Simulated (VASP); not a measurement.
Input for VASP

### INCAR
```
SYSTEM = Li2Se
PREC = Accurate
ENCUT = 520
EDIFF = 1E-6
NELM = 40
ALGO = Normal
LREAL = .FALSE.
LASPH = .TRUE.
ISMEAR = 0
SIGMA = 0.05
GGA = PE
LMAXMIX = 4
LWAVE = .FALSE.
LCHARG = .FALSE.
ISIF = 2
```

File KPOINTS:
```
Automatic mesh
0
Gamma
6 6 6
0 0 0
```

File POSCAR:
```
Li2Se
1
    0.0000000000     3.0000000000     3.0000000000
    3.0000000000     0.0000000000     3.0000000000
    3.0000000000     3.0000000000     0.0000000000
Li Se
2 2
Direct
  0.2500000000   0.2500000000   0.2500000000
  0.7500000000   0.7500000000   0.7500000000
  0.0000000000   0.0000000000   0.0000000000
  0.0000000000   0.0000000000   0.0000000000
```

POTCAR, in this order: Li_sv Se (PBE.64 set). Program: vasp_std.

Task: What happens when VASP runs on this input?

Result: There is a fault: one atom is typed twice, on or next to the same site. VASP stops with an error: EDDAV: Call to ZHEGV failed. Returncode = 15 2 16 ----> I REFUSE TO CONTINUE WITH THIS SICK JOB ... BYE!!! <----

**standard output**
```
 POSCAR found type information on POSCAR LiSe
 POSCAR found :  2 types and       4 ions
 Reading from existing POTCAR
 Reading from existing POTCAR
 LDA part: xc-table for (Slater+PW92), standard interpolation

 -----------------------------------------------------------------------------
|                                                                             |
|           W    W    AA    RRRRR   N    N  II  N    N   GGGG   !!!           |
|           W    W   A  A   R    R  NN   N  II  NN   N  G    G  !!!           |
|           W    W  A    A  R    R  N N  N  II  N N  N  G       !!!           |
|           W WW W  AAAAAA  RRRRR   N  N N  II  N  N N  G  GGG   !            |
|           WW  WW  A    A  R   R   N   NN  II  N   NN  G    G                |
|           W    W  A    A  R    R  N    N  II  N    N   GGGG   !!!           |
|                                                                             |
|     The distance between some ions is very small. Please check the          |
|     nearest-neighbor list in the OUTCAR file.                               |
|     I HOPE YOU KNOW WHAT YOU ARE DOING!                                     |
|                                                                             |
 -----------------------------------------------------------------------------

 POSCAR, INCAR and KPOINTS ok, starting setup
 WAVECAR not read
 entering main loop
       N       E                     dE             d eps       ncg     rms          rms(c)

 -----------------------------------------------------------------------------
|                                                                             |
|     EEEEEEE  RRRRRR   RRRRRR   OOOOOOO  RRRRRR      ###     ###     ###     |
|     E        R     R  R     R  O     O  R     R     ###     ###     ###     |
|     E        R     R  R     R  O     O  R     R     ###     ###     ###     |
|     EEEEE    RRRRRR   RRRRRR   O     O  RRRRRR       #       #       #      |
|     E        R   R    R   R    O     O  R   R                               |
|     E        R    R   R    R   O     O  R    R      ###     ###     ###     |
|     EEEEEEE  R     R  R     R  OOOOOOO  R     R     ###     ###     ###     |
|                                                                             |
|     EDDAV: Call to ZHEGV failed. Returncode = 15 2 16                       |
|                                                                             |
|       ---->  I REFUSE TO CONTINUE WITH THIS SICK JOB ... BYE!!! <----       |
|                                                                             |
 -----------------------------------------------------------------------------
```

To mend it, correct POSCAR.
File POSCAR:
```
Li2Se
1
    0.0000000000     3.0000000000     3.0000000000
    3.0000000000     0.0000000000     3.0000000000
    3.0000000000     3.0000000000     0.0000000000
Li Se
2 1
Direct
  0.2500000000   0.2500000000   0.2500000000
  0.7500000000   0.7500000000   0.7500000000
  0.0000000000   0.0000000000   0.0000000000
```
The mended run (PBE GGA, plane waves, VASP's PBE PAW potentials (set 64)) converges, and its OSZICAR ends with
```
   1 F= -.11132511E+02 E0= -.11132511E+02  d E =-.641563E-11
```
